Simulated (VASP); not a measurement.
# Li2CrCdS4 (C2) in VASP: single point with r2SCAN

Aim: the single point of Li2CrCdS4 with r2SCAN.

All numbers are computed with VASP 6.6.1; they aren't measurements. Logs are shortened: lines on timing, memory, paths and dates and some standing lists are left out, and cuts for length are marked.

### 1 The structure

It takes space group C2 (No. 5, monoclinic). The conventional cell has a = 8.676 Å, b = 8.806 Å, c = 6.153 Å, α = 90.00°, β = 134.74°, γ = 90.00°. Cd (site symmetry 2) is surrounded by 4 S at 2.34 to 2.35 Å. Around Cr (site symmetry 2) lie 4 S at 2.22 to 2.23 Å. Around Li (site symmetry 2) lie 4 S at 2.55 to 2.88 Å. Li (site symmetry 2) is surrounded by 4 S at 2.42 to 2.68 Å. S (site symmetry 1) has 1 Cr at 2.22 Å and 1 Cd at 2.35 Å and 1 Li at 2.55 Å as nearest neighbours. S (site symmetry 1) is surrounded by 1 Cr at 2.23 Å and 1 Cd at 2.34 Å and 1 Li at 2.42 Å.

The cell was built by a generator and needn't be a form met in nature.

### 2 Single point, r2SCAN

File POSCAR:

```
Li2CrCdS4
1.0
    4.3378894500      4.4028507800      0.0000000000
    4.3378894500     -4.4028507800      0.0000000000
    4.3445259700      0.0000000000     -4.3703886500
Cd Cr Li S
1 1 2 4
Direct
    0.0054000000      0.9946000000      0.5000000000
    0.2550500000      0.7449500000      0.0000000000
    0.7966000000      0.2034000000      0.0000000000
    0.5373000000      0.4627000000      0.5000000000
    0.6156000000      0.8502000000      0.9741000000
    0.1498000000      0.3844000000      0.0259000000
    0.3335000000      0.0803000000      0.5618000000
    0.9197000000      0.6665000000      0.4382000000
```

File INCAR.step1:

```
SYSTEM = Li2CrCdS4
ALGO = Normal
EDIFF = 1E-4
ENCUT = 520
GGA = PE
ISMEAR = -1
LASPH = .True.
LCHARG = .False.
LREAL = .False.
LWAVE = .True.
NBANDS = 37
NELM = 100
PREC = Accurate
SIGMA = 0.1
```

File INCAR.step2:

```
SYSTEM = Li2CrCdS4
ALGO = Normal
EDIFF = 1E-7
ENCUT = 520
ISIF = 2
ISMEAR = -1
ISTART = 1
LASPH = .True.
LCHARG = .True.
LELF = .True.
LMIXTAU = .True.
LREAL = .False.
LVHAR = .True.
LWAVE = .False.
METAGGA = R2SCAN
NBANDS = 37
NELM = 100
PREC = Accurate
SIGMA = 0.1
```

File KPOINTS:

```
k-points
0
Gamma
  4 4 4
  0 0 0
```

Potentials or basis: VASP PAW PBE potentials, release 64 (Cd, Cr_pv, Li_sv, S).

Launch:

```bash
$ cat potpaw_PBE.64/Cd/POTCAR potpaw_PBE.64/Cr_pv/POTCAR potpaw_PBE.64/Li_sv/POTCAR potpaw_PBE.64/S/POTCAR > POTCAR
$ cp INCAR.step1 INCAR
$ mpirun -np 1 vasp_std > vasp.out
$ cp INCAR.step2 INCAR
$ mpirun -np 1 vasp_std > vasp.out
```

OUTCAR:

```text
SYSTEM = Li2CrCdS4
   EDIFF = 1E-7
   ENCUT = 520
   ISIF = 2
   ISMEAR = -1
   ISTART = 1
   LASPH = .True.
   LREAL = .False.
   METAGGA = R2SCAN
   NELM = 100
   PREC = Accurate

 ion  position               nearest neighbor table
   1  0.005  0.995  0.500-   7 2.34   8 2.34   5 2.35   6 2.35
   2  0.255  0.745  0.000-   5 2.22   6 2.22   7 2.23   8 2.23
   3  0.797  0.203  0.000-   5 2.55   6 2.55
   4  0.537  0.463  0.500-   7 2.42   8 2.42   6 2.68   5 2.68
   5  0.616  0.850  0.974-   2 2.22   1 2.35   3 2.55   4 2.68
   6  0.150  0.384  0.026-   2 2.22   1 2.35   3 2.55   4 2.68
   7  0.334  0.080  0.562-   2 2.23   1 2.34   4 2.42
   8  0.920  0.666  0.438-   2 2.23   1 2.34   4 2.42

  LATTYP: Found a base centered monoclinic cell.
 ALAT       =     8.6757789000
 B/A-ratio  =     1.0149753309
 C/A-ratio  =     0.7092218542
 COS(beta)  =    -0.7039194421

  Lattice vectors:

 A1 = (   4.3378894500,   4.4028507800,   0.0000000000)
 A2 = (   4.3378894500,  -4.4028507800,   0.0000000000)
 A3 = (  -4.3312529300,   0.0000000000,  -4.3703886500)

Analysis of symmetry for initial positions (statically):
=====================================================================
 Subroutine PRICEL returns:
 Original cell was already a primitive cell.

 Routine SETGRP: Setting up the symmetry group for a
 base centered monoclinic supercell.

 Subroutine GETGRP returns: Found  2 space group operations
 (whereof  2 operations were pure point group operations)
 out of a pool of  4 trial point group operations.

The static configuration has the point symmetry C_2 .

Analysis of symmetry for dynamics (positions and initial velocities):
=====================================================================
 Subroutine PRICEL returns:
 Original cell was already a primitive cell.

 Routine SETGRP: Setting up the symmetry group for a
 base centered monoclinic supercell.

 Subroutine GETGRP returns: Found  2 space group operations
 (whereof  2 operations were pure point group operations)
 out of a pool of  4 trial point group operations.

The dynamic configuration has the point symmetry C_2 .

 Subroutine INISYM returns: Found  2 space group operations
 (whereof  2 operations are pure point group operations),
 and found     1 'primitive' translations

----------------------------------------------------------------------------------------

[... 108 lines left out ...]
   NFREE  =      0    steps in history (QN), initial steepest desc. (CG)
   ISIF   =      2    stress and relaxation
   ISYM   =      2    0-nonsym 1-usesym 2-fastsym
   POTIM  = 0.5000    time-step for ionic-motion
   TEBEG  =    0.0;   TEEND  =   0.0 temperature during run
   PSTRESS=    0.0 pullay stress
   NELECT =      54.0000    total number of electrons
   NUPDOWN=      -1.0000    fix difference up-down
   EMIN   =  10.00;   EMAX   =-10.00  energy-range for DOS
   EFERMI =   0.00;   METHOD = LEGACY
   ISMEAR =    -1;   SIGMA  =   0.10  broadening in eV -4-tet -1-fermi 0-gaus
   EFERMI_NEDOS =   21; number of points for ismear=-14 and -15
   IALGO  =     38    algorithm
   IMIX   =      4    mixing-type and parameters
     AMIX     =   0.40;   BMIX     =  1.00
     AMIX_MAG =   1.60;   BMIX_MAG =  1.00
  volume/ion in A,a.u.               =      20.87       140.82
  Fermi-wavevector in a.u.,A,eV,Ry     =   1.123790  2.123656 17.182858  1.262904
  Thomas-Fermi vector in A             =   2.260458
   LORBIT       =      0    0 simple, 1 ext, 2 COOP (PROOUT), +10 PAW based schemes
   METAGGA = R2SCAN    functional components
   LHFCALC =     F    Hartree Fock is set to
   AEXX    =    0.0000 exact exchange contribution
   IVDW    =     0    specifies the selected vdW correction
   LEPSILON=     F    determine dielectric tensor
   LRPA    =     F    only Hartree local field effects (RPA)
 non-spin polarized calculation
  energy-cutoff  :      520.00
  volume of cell :      166.94
 maximum number of plane-waves:      4529
 NGX is ok and might be reduce to    48
   NGX = 23   NGY = 23   NGZ = 23

 number of electron      53.9999991 magnetization

 Free energy of the ion-electron system (eV)
  ---------------------------------------------------
  ext. energy  EPLUGINS =         0.00000000
  ---------------------------------------------------
  free energy    TOTEN  =       -77.66945041 eV

  energy without entropy =      -77.46753003  energy(sigma->0) =      -77.56849022

 E-fermi :   2.8987     XC(G=0):  -9.3293

 val. band max:        2.8895155197   @ k =   0.0000   0.0000   0.0000
 cond. band min:       2.9144490818   @ k =  -0.2500   0.2500   0.0000
 fundamental gap:      0.0249335621
 Fermi energy:         2.8987082362

 k-point     1 :       0.0000    0.0000    0.0000
  band No.  band energies     occupation
      1     -45.2419      2.00000
      2     -44.6244      2.00000
      3     -42.4083      2.00000
      4     -42.3491      2.00000
      5     -42.3286      2.00000
      6     -11.2385      2.00000
[... 949 lines left out ...]
     36       8.8650      0.00000
     37       9.0237      0.00000

------------------------ aborting loop because EDIFF is reached ----------------------------------------

  FORCE on cell =-STRESS in cart. coord.  units (eV):
  Direction    XX          YY          ZZ          XY          YZ          ZX
  --------------------------------------------------------------------------------------
  -------------------------------------------------------------------------------------
  Total        3.2587971      2.3106027      1.2358338      0.0000000      0.0000000     -0.1325168
  in kB       31.2755826     22.1754972     11.8606407      0.0000000      0.0000000     -1.2718007
  external PRESSURE =      21.7705735 kB  Pullay stress =       0.0000000 kB

 VOLUME and BASIS-vectors are now :
 -----------------------------------------------------------------------------
  energy-cutoff  :      520.00
  volume of cell :      166.94
      direct lattice vectors                 reciprocal lattice vectors
     4.337889450  4.402850780  0.000000000     0.115263426  0.113562786  0.114581331
     4.337889450 -4.402850780  0.000000000     0.115263426 -0.113562786  0.114581331
     4.344525970  0.000000000 -4.370388650     0.000000000  0.000000000 -0.228812602

 POSITION                                       TOTAL-FORCE (eV/Angst)
 -----------------------------------------------------------------------------------
      6.51015     -4.35530     -2.18519        -0.000000     -0.041079      0.000000
      4.33789     -2.15696      0.00000        -0.000000     -0.064795      0.000000
      4.33789      2.61177      0.00000        -0.000000     -0.157250      0.000000
      6.51015      0.32845     -2.18519        -0.000000     -0.262095      0.000000
     10.59048     -1.03291     -4.25720        -0.760374     -1.162059     -1.790071
      2.42982     -1.03291     -0.11319         0.760374     -1.162059      1.790071
      4.23577      1.11480     -2.45528         1.709765      1.424669     -0.839059
      8.78453      1.11480     -1.91510        -1.709765      1.424669      0.839059
 -----------------------------------------------------------------------------------
    total drift:                                0.000000     -0.009984     -0.000000

  FREE ENERGIE OF THE ION-ELECTRON SYSTEM (eV)
  ---------------------------------------------------
  free  energy   TOTEN  =       -77.6694504132 eV

  energy  without entropy=      -77.4675300325  energy(sigma->0) =      -77.56849022
```

It took 10 min on 1 thread of Intel Xeon Platinum 8488C (Sapphire Rapids), shared host; peak memory 0.46 GiB.

What came out:

```
Free energy            : -77.6695 eV
Largest force          : 2.378 eV/Å
Band gap on the k mesh : none (metal or under the smearing width)
```

Forces on the atoms (eV/Å):
```
Cd   0.000 -0.041  0.000
Cr   0.000 -0.065  0.000
Li   0.000 -0.157  0.000
Li   0.000 -0.262  0.000
S   -0.760 -1.162 -1.790
S    0.760 -1.162  1.790
S    1.710  1.425 -0.839
S   -1.710  1.425  0.839
```

Caveat: the cutoff is under 1.25 times the usual one of these potentials, so pressure, stress and relaxed cells hold a basis-set (Pulay) error; the PAW data sets were made with another functional, which shifts forces and pressure a little; the run has no spin polarisation. With open d or f shells a metallic result of r2SCAN can be an artefact of self-interaction; +U or a hybrid may open a gap.
